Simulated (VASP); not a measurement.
Input:

```xyz
4
Lattice="3.7759 0.0000 0.0000 0.0000 3.7759 0.0000 0.0000 0.0000 3.7759" Properties=species:S:1:pos:R:3 pbc="T T T"
Cu     0.0000     1.8879     1.8879
Cu     1.8879     0.0000     1.8879
Cu     1.8879     1.8879     0.0000
Au     0.0000     0.0000     0.0000
```

Computed with r2SCAN meta-GGA, VASP's PBE PAW potentials (set 64) (plane waves; VASP). Settings: 520 eV cut-off, 8×8×8 Γ-centred mesh, first-order Methfessel-Paxton smearing of 0.10 eV, potentials Cu Au.

Q: Give the stress tensor in GPa (positive for a compressed cell).

A: 
```
-4.18   0.00   0.00
 0.00  -4.18   0.00
 0.00   0.00  -4.18
```
The pressure is its mean diagonal, -4.18 GPa.

The compound is Cu3Au in the L1_2 structure. This cell is one point of a volume scan, at 1.03 of the reference volume.
